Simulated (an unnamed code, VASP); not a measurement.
## Cross-check of CrGe2N4 (CrGe2N4 monolayer) between VASP and the unnamed code

Wanted: the spread between two codes on one cell, functional and k mesh.

Calculated with the unnamed code; plane waves, with VASP 6.6.1 beside it; band structure at PBE with D3(BJ).

## 1. Set-up

The cell holds 7 atoms: 4 N, 2 Ge and 1 Cr. Cell: a = 2.958 Å, b = 2.958 Å, c = 24.856 Å, α = 90.0°, β = 90.0°, γ = 120.0°. Vacuum lies along c.

## 2. The unnamed code: band structure, PBE with D3(BJ)

The unnamed code runs on its default PAW (the set named soft_2) files.

With cell and atoms fixed, the geometry can't cause a difference; cores, projectors, grids and the points listed under the comparison can.

input.yaml reads:

```yaml
crystal:
  lattice:
    - [2.9578816969, 0.0, 0.0]
    - [-1.4789408485, 2.5616006909, 0.0]
    - [0.0, 0.0, 24.8555282501]
  atoms:
    - { symbol: "N", position: [0.0, 0.0, 0.3506187778] }
    - { symbol: "N", position: [0.3333333333, 0.6666666667, 0.4549913073] }
    - { symbol: "N", position: [0.3333333333, 0.6666666667, 0.5450086927] }
    - { symbol: "N", position: [0.0, 0.0, 0.6493812222] }
    - { symbol: Ge, position: [0.3333333333, 0.6666666667, 0.3786775377] }
    - { symbol: Ge, position: [0.3333333333, 0.6666666667, 0.6213224623] }
    - { symbol: Cr, position: [0.0, 0.0, 0.5], spin: 3.0 }
hamiltonian:
  xc: pbe
  pseudopotentials: { kind: paw }
  dispersion: d3bj
magnetization:
  spin_polarized: true
kpoints:
  mp_grid: { grid: [12, 12, 1] }
  band_path:
    path:
      - [0.0, 0.0, 0.0]
      - [0.03846, 0.0, 0.0]
      - [0.07692, 0.0, 0.0]
      - [0.15385, 0.0, 0.0]
      - [0.19231, 0.0, 0.0]
      - [0.26923, 0.0, 0.0]
      - [0.30769, 0.0, 0.0]
      - [0.34615, 0.0, 0.0]
      - [0.42308, 0.0, 0.0]
      - [0.46154, 0.0, 0.0]
      - [0.5, 0.0, 0.0]
      - [0.48718, 0.02564, 0.0]
      - [0.47436, 0.05128, 0.0]
      - [0.44872, 0.10256, 0.0]
      - [0.4359, 0.12821, 0.0]
      - [0.41026, 0.17949, 0.0]
      - [0.39744, 0.20513, 0.0]
      - [0.37179, 0.25641, 0.0]
      - [0.35897, 0.28205, 0.0]
      - [0.34615, 0.30769, 0.0]
      - [0.33333, 0.33333, 0.0]
      - [0.30769, 0.30769, 0.0]
      - [0.25641, 0.25641, 0.0]
      - [0.23077, 0.23077, 0.0]
      - [0.20513, 0.20513, 0.0]
      - [0.15385, 0.15385, 0.0]
      - [0.12821, 0.12821, 0.0]
      - [0.07692, 0.07692, 0.0]
      - [0.05128, 0.05128, 0.0]
      - [0.0, 0.0, 0.0]
    npoints: 1
scf:
  occupations: { method: fermi_dirac, width: 0.05 }
  n_extra_bands: 12
efield:
  axis: 3
  dipole_correction: true
  ramp_width: 0.04
output:
  forces: true
  eigenvalues: true
```

Run with:

```bash
dft run input.yaml --threads 4 --pin off --max-ram 9216MiB --backend cpu --events-out ev --progress --plain --runs-dir out
```

Numbers of over 12 decimals in the logs are rounded to 6 here.

Output:

```text
scf.n_extra_bands = 12 over 31 filled bands (N_el = 62.0): the run solves 43 bands
Engine: dft, aarch64-unknown-linux-gnu
Pseudopotentials: kind: paw
Pseudopotential: N, paw, valence charge 5, recommended cutoff 420 eV (normal), N.paw
Pseudopotential: Ge, paw, valence charge 14, recommended cutoff 420 eV (normal), Ge.paw
Pseudopotential: Cr, paw, valence charge 14, recommended cutoff 420 eV (normal), Cr.paw
Functional definition: PBE
  parameter kappa = 0.804
  parameter beta = 0.066725
  exchange = pbe_x(kappa = kappa, mu = beta*pi^2/3)
  correlation = pbe_c(beta = beta)
Crystal: 7 atoms, lattice volume = 188.328 Å³
Basis set: ecut = 420 eV, 3599 PW (Γ), exchange–correlation on 40×40×360 points (8 copies of the dense FFT grid, shifted against one another)
Bands: 43, of which v1, the nominal top of the filled ones, is band 31 counted from 1 (30 counted from 0)
Symmetry: 6 space group operations
k-points: 19 of 144 (time reversal used)
Non-local potential: N, projectors of the file, l = 0: 2, l = 1: 2, l = 2: 1
Non-local potential: Ge, projectors of the file, l = 0: 2, l = 1: 2, l = 2: 3, l = 3: 1
Non-local potential: Cr, projectors of the file, l = 0: 3, l = 1: 2, l = 2: 3, l = 3: 1
PAW form: soft (Blöchl's): semilocal exchange-correlation on the pseudo side does not see the compensation charge
PAW one-centre angular grid: N, 110 points (default); XC on 64 Gauss nodes
PAW one-centre angular grid: Ge, 590 points (default); XC on 64 Gauss nodes
PAW one-centre angular grid: Cr, 590 points (default); XC on 64 Gauss nodes
Initial density: superposition of atomic densities (neutral atoms: chi_scale 0, normalization atom)
Starting moments: Σ|m| = 3 μB on 1 of 7 sites
Initial wavefunctions: pseudopotential atomic-orbital guess
Functional: x = pbe(κ = 0.804, μ = 0.219515), c = pbe(β = 0.066725)
SCF iter   1: F=—  HF=-13515.238212 eV  |F-HF|=—  |Δ(HF+E_count)|=         —  Δρ=1.14e-1 (↑1.14e-1 ↓5.77e-2)  dr2=4.22e1  dr2_m=5.53e0  M=0.018 μB ∫|m|=0.263 μB  β_m=0.30  ethr=3.10e-3  p=0.000 e·Å  D=2.65e-14 V/Å  ΔV_dip=-0.00 eV  dr2_dipole=1.31e-7  V_vac-E_F(+/−)=6.84/6.84 eV  ⟨swp⟩=9.2  Hψ=7536  notcnv=0  defer=4
Mixer restart at iter 1: flushing history
efield: sawtooth ramp at fractional position 0.9800 (placed from the atoms, in the widest stretch of the axis that holds none; the zero of the levels goes with the place), width 0.0400; the density the first Hamiltonian is built on has a dipole p = 0.000 e·Å; the dipole correction subtracts the counter field D = 2.65e-14 V/Å, which shifts the + side's vacuum level by -0.00 eV against the − side's; the planar-averaged density in the ramp window peaks in size at 1.8e-5 e/Å³
preconditioner: auto → LDOS  [metal: Δε(μ)=0.084 eV  Ē_g=18.821 eV  σ=0.050 eV  W_gap=0.35  n_scr=16 (ndim 8)  ℏωp=19.9 eV  f_vac=0.581  D(μ)=0.27/eV (n_scr^D=2)]
spin=Collinear: LDOS preconditioning applied to the charge; magnetization (m = ρ↑ − ρ↓) channel mixes plain (no charge-response kernel on spin).
SCF iter   2: F=—  HF=-13506.132927 eV  |F-HF|=—  |Δ(HF+E_count)|=    9.11e0  Δρ=4.19e-2 (↑4.19e-2 ↓3.98e-2)  dr2=1.28e0  dr2_m=2.43e0  M=0.101 μB ∫|m|=0.348 μB  β_m=0.34  ethr=3.10e-3  p=-0.000 e·Å  D=-1.83e-4 V/Å  ΔV_dip=0.00 eV  dr2_dipole=2.03e-6  V_vac-E_F(+/−)=6.93/6.92 eV  ⟨swp⟩=3.7  Hψ=4185  notcnv=0  defer=150
density mixer auto → msr1: a metal under ldos (density of states about μ 0.39 of a free-electron gas's, 16 screened modes)
SCF iter   3: F=—  HF=-13505.596932 eV  |F-HF|=—  |Δ(HF+E_count)|=   5.36e-1  Δρ=2.59e-2 (↑2.47e-2 ↓2.59e-2)  dr2=2.79e-1  dr2_m=9.61e-1  M=0.086 μB ∫|m|=0.288 μB  β_m=0.58  ethr=2.07e-3  p=-0.000 e·Å  D=-3.87e-5 V/Å  ΔV_dip=0.00 eV  dr2_dipole=4.36e-8  V_vac-E_F(+/−)=6.43/6.43 eV  ⟨swp⟩=2.1  Hψ=2652  notcnv=0  defer=174
SCF iter   4: F=—  HF=-13505.568439 eV  |F-HF|=—  |Δ(HF+E_count)|=   2.85e-2  Δρ=9.90e-3 (↑7.73e-3 ↓9.90e-3)  dr2=8.72e-1  dr2_m=3.83e-2  M=0.009 μB ∫|m|=0.097 μB  β_m=0.47  ethr=4.50e-4  p=-0.000 e·Å  D=-1.37e-4 V/Å  ΔV_dip=0.00 eV  dr2_dipole=2.58e-6  V_vac-E_F(+/−)=5.20/5.19 eV  ⟨swp⟩=3.8  Hψ=3246  notcnv=0  defer=176
SCF iter   5: F=—  HF=-13505.430833 eV  |F-HF|=—  |Δ(HF+E_count)|=   1.38e-1  Δρ=2.54e-3 (↑2.54e-3 ↓1.63e-3)  dr2=2.27e-2  dr2_m=5.13e-3  M=0.017 μB ∫|m|=0.083 μB  β_m=0.47  ethr=4.50e-4  p=0.000 e·Å  D=8.00e-6 V/Å  ΔV_dip=-0.00 eV  dr2_dipole=6.70e-8  V_vac-E_F(+/−)=5.97/5.97 eV  ⟨swp⟩=3.0  Hψ=2725  notcnv=0  defer=176
SCF iter   6: F=—  HF=-13505.427450 eV  |F-HF|=—  |Δ(HF+E_count)|=   3.38e-3  Δρ=1.09e-3 (↑9.05e-4 ↓1.09e-3)  dr2=1.26e-3  dr2_m=1.27e-3  M=0.010 μB ∫|m|=0.054 μB  β_m=0.74  ethr=3.67e-5  p=0.000 e·Å  D=4.37e-6 V/Å  ΔV_dip=-0.00 eV  dr2_dipole=6.46e-9  V_vac-E_F(+/−)=5.83/5.83 eV  ⟨swp⟩=2.1  Hψ=2446  notcnv=0  defer=176
SCF iter   7: F=—  HF=-13505.428055 eV  |F-HF|=—  |Δ(HF+E_count)|=   6.04e-4  Δρ=5.13e-4 (↑5.13e-4 ↓2.98e-4)  dr2=1.24e-3  dr2_m=1.23e-4  M=0.003 μB ∫|m|=0.016 μB  β_m=0.65  ethr=2.04e-6  p=-0.000 e·Å  D=-3.83e-6 V/Å  ΔV_dip=0.00 eV  dr2_dipole=8.81e-7  V_vac-E_F(+/−)=5.84/5.84 eV  ⟨swp⟩=2.7  Hψ=2877  notcnv=0  defer=176
[...]
SCF iter  12: F=—  HF=-13505.427908 eV  |F-HF|=—  |Δ(HF+E_count)|=   3.13e-7  Δρ=1.40e-5 (↑1.40e-5 ↓1.40e-5)  dr2=2.18e-6  dr2_m=1.41e-7  M=0.000 μB ∫|m|=0.000 μB  β_m=0.47  ethr=8.62e-9  p=-0.000 e·Å  D=-1.42e-4 V/Å  ΔV_dip=0.00 eV  dr2_dipole=6.75e-7  V_vac-E_F(+/−)=5.84/5.84 eV  ⟨swp⟩=2.6  Hψ=2718  notcnv=0  defer=176
SCF iter  13: F=—  HF=-13505.427907 eV  |F-HF|=—  |Δ(HF+E_count)|=   3.02e-7  Δρ=7.69e-6 (↑7.69e-6 ↓7.21e-6)  dr2=4.50e-8  dr2_m=8.51e-8  M=0.000 μB ∫|m|=0.000 μB  β_m=0.64  ethr=3.52e-9  p=0.000 e·Å  D=4.29e-6 V/Å  ΔV_dip=-0.00 eV  dr2_dipole=6.50e-10  V_vac-E_F(+/−)=5.84/5.84 eV  ⟨swp⟩=2.0  Hψ=1906  notcnv=0  defer=176
SCF iter  14: F=—  HF=-13505.427908 eV  |F-HF|=—  |Δ(HF+E_count)|=   1.69e-7  Δρ=5.25e-6 (↑5.25e-6 ↓3.44e-6)  dr2=1.38e-7  dr2_m=2.47e-8  M=0.000 μB ∫|m|=0.000 μB  β_m=0.65  ethr=7.26e-11  p=-0.000 e·Å  D=-6.87e-6 V/Å  ΔV_dip=0.00 eV  dr2_dipole=2.59e-9  V_vac-E_F(+/−)=5.84/5.84 eV  ⟨swp⟩=2.7  Hψ=2957  notcnv=0  defer=176
SCF iter  15: F=—  HF=-13505.427908 eV  |F-HF|=—  |Δ(HF+E_count)|=   5.66e-9  Δρ=1.91e-6 (↑1.91e-6 ↓1.42e-6)  dr2=1.80e-8  dr2_m=2.85e-9  M=0.000 μB ∫|m|=0.000 μB  β_m=0.62  ethr=7.26e-11  p=-0.000 e·Å  D=-1.69e-6 V/Å  ΔV_dip=0.00 eV  dr2_dipole=5.29e-11  V_vac-E_F(+/−)=5.84/5.84 eV  ⟨swp⟩=2.1  Hψ=2700  notcnv=0  defer=176
SCF iter  16: F=—  HF=-13505.427908 eV  |F-HF|=—  |Δ(HF+E_count)|=  8.80e-10  Δρ=7.88e-7 (↑6.96e-7 ↓7.88e-7)  dr2=2.73e-9  dr2_m=3.82e-10  M=0.000 μB ∫|m|=0.000 μB  β_m=0.57  ethr=2.90e-11  p=0.000 e·Å  D=5.96e-7 V/Å  ΔV_dip=-0.00 eV  dr2_dipole=2.04e-11  V_vac-E_F(+/−)=5.84/5.84 eV  ⟨swp⟩=2.4  Hψ=2409  notcnv=0  defer=176
SCF iter  17: F=—  HF=-13505.427908 eV  |F-HF|=—  |Δ(HF+E_count)|=   3.26e-9  Δρ=4.35e-7 (↑4.35e-7 ↓3.63e-7)  dr2=9.45e-10  dr2_m=1.02e-10  M=0.000 μB ∫|m|=0.000 μB  β_m=0.61  ethr=4.40e-12  p=0.000 e·Å  D=1.41e-7 V/Å  ΔV_dip=-0.00 eV  dr2_dipole=2.07e-16  V_vac-E_F(+/−)=5.84/5.84 eV  ⟨swp⟩=13.1  Hψ=7737  notcnv=0
SCF iter  18: F=-13505.427908 eV  HF=-13505.427908 eV  |F-HF|=1.27e-10  |Δ(HF+E_count)|=  3.15e-10  Δρ=2.10e-7 (↑2.10e-7 ↓1.99e-7)  dr2=3.28e-10  dr2_m=2.18e-11  M=0.000 μB ∫|m|=0.000 μB  ethr=1.52e-12  p=-0.000 e·Å  D=-6.10e-8 V/Å  ΔV_dip=0.00 eV  dr2_dipole=3.81e-13  V_vac-E_F(+/−)=5.84/5.84 eV  ⟨swp⟩=3.1  Hψ=3387  notcnv=0
SCF 1 converged in 18 iterations: F = -13505.427908 eV  dr2 = 3.28e-10
  greatest PAW one-centre occupation: 1.000 electrons in one spin orbital (limit 2), on the Cr atom at site 6 (counted from 0), in its partial waves of l = 0
WARN: the starting moments were not kept: the SCF closed with an absolute magnetisation of 5.9e-6 μB, where they sum to 3 μB in size (1 site). That is at most 0.1 of that sum. Measured as dr2_m measures the in/out step, that magnetisation stands 7.9e-12 eV from none, at or under the dr2_threshold of 1.0e-7 eV: it is no larger than a step whose dr2_m would equal this threshold. The system may hold no moment; this SCF  [...]
NSCF: frozen V_eff on 30 k-points
efield: sawtooth ramp at fractional position 0.9800 (kept from the solve that this one continues, or follows in the run), width 0.0400; the density the first Hamiltonian is built on has a dipole p = -0.000 e·Å; the dipole correction subtracts the counter field D = -6.10e-8 V/Å, which shifts the + side's vacuum level by +0.00 eV against the − side's; the planar-averaged density in the ramp window peaks in size at 1.7e-5 e/Å³
SCF converged after 18 iterations
Magnetization: 0.0000 μB (31.0000 up, 31.0000 down)
Absolute magnetization: 0.0000 μB (∫|ρ↑−ρ↓|, with the PAW one-centre terms)
Spin contamination: 0.0000 ħ² per cell (⟨S²⟩ above its minimum at these occupations)
Per-site moments (μB) at R_I (Å): [(-1.278607380380004e-7, 0.760919), (1.267928552366025e-6, 0.782438), (1.2703741778548083e-6, 0.782438), (-9.78529230205441e-8, 0.760919), (-6.091085086217773e-8, 0.760919), (-6.591667270270243e-8, 0.760919), (1.1337082522501079e-7, 0.842134)]
Free energy (F): -13505.427908 eV
Harris-Foulkes:  -13505.427908 eV  (|F-HF|=1.27e-10)
Internal energy: -13505.425060 eV  (E = F + TS)
E sigma→0 (E₀):  -13505.426484 eV
Entropy (-TS):   -0.002848 eV (-0.407 meV/atom)
Fermi energy:    1.224031 eV
Dipole field:    D = -0.000001 V/Å  (p = -0.000001 e·Å, saw-weighted, corrected)
Work function:   Φ+ = 5.8419 eV   Φ− = 5.8419 eV
Levels:          The Fermi level and band energies are counted from a zero that moves with the ramp; work functions are not
--- Per-component energies (eV) ---
  E_band       = -1079.448572
  E_kinetic    = 1083.584313
  E_local      = -84307.050681  (includes V_loc(G=0)·N_el)
  E_nonlocal   = 1105.813622
  E_hartree    = 41299.307054
  E_xc         = -529.720027
  E_vxc        = -611.422517  (∫ρ·V_xc dr)
  E_paw        = -5748.143916  (= ΣΔE_a)
  E_vpaw       = -948.989295  (= ΣTr[D̂ρ^β])
  E_aug_tail   = 0.001196  (compensation charges beyond the density's cutoff)
  E_efield     = 0.000000  (sawtooth field / dipole correction)
  E_vefield    = 0.000000  (∫n·V_field dr)
  E_ewald      = 33592.263487
  E_disp       = -1.480108  (pairwise vdW)
  E_smearing   = -0.002848  (= −TS)
  E_closure    = -0.000000  (closes the sum)
  Σ components = -13505.427908   (vs F -13505.427908, Δ=0.00e0)
--- Forces (eV/Å), atoms counted from 1 ---
  atom   1  N     -0.00000000    -0.00000000     0.41481095
  atom   2  N     -0.00000000    -0.00000000    -0.27186743
  atom   3  N     -0.00000000    -0.00000000     0.27186917
  atom   4  N     -0.00000000    -0.00000000    -0.41481061
  atom   5  Ge     0.00000000     0.00000000    -0.09797953
  atom   6  Ge     0.00000000     0.00000000     0.09797719
  atom   7  Cr    -0.00000000    -0.00000000     0.00000116
  max |Σ_I F_I| component: 8.99e-7 eV/Å
--- Band table (eV; the first three rows and the last of 38) ---
  k-point 0 ↑: bands = [... 27 lower, -0.9862, -0.9862, -0.3562, 1.1035, 3.0153, 3.0153, 3.3044, 3.3044, ... 8 higher]
  k-point 1 ↑: bands = [... 27 lower, -1.2011, -1.0927, -0.2292, 1.1012, 2.8334, 2.9657, 3.1296, 3.2159, ... 8 higher]
  k-point 2 ↑: bands = [... 27 lower, -1.5058, -1.3640, -0.2738, 0.8600, 2.6827, 2.7136, 2.9734, 3.4068, ... 8 higher]
  k-point 18 ↓: bands = [... 27 lower, -2.3214, -1.1431, -0.6684, 0.3839, 1.2915, 2.5449, 3.2805, 3.5384, ... 8 higher]
```

Elapsed: 24 s, on 4 threads of Arm Neoverse V1, shared host; peak memory 0.65 GiB.

The column dr2 measures how far the density is from self-consistency, as an energy; F and HF (Harris–Foulkes) agree once it is small.

(Continued in part 2 of 2.)

[Lines on the potential files, build, host, timing and source positions are cut from VASP's logs without a mark.]

[Logs are printed without paths, hosts, clocks, repeated set-up lines and the standing remarks that a program may print on its own settings, such as how far it seeks lower states.]

[Hosts, paths, dates, database ids (printed as entryN), source tags and the programs' standing remarks are cut or masked in the printed files.]
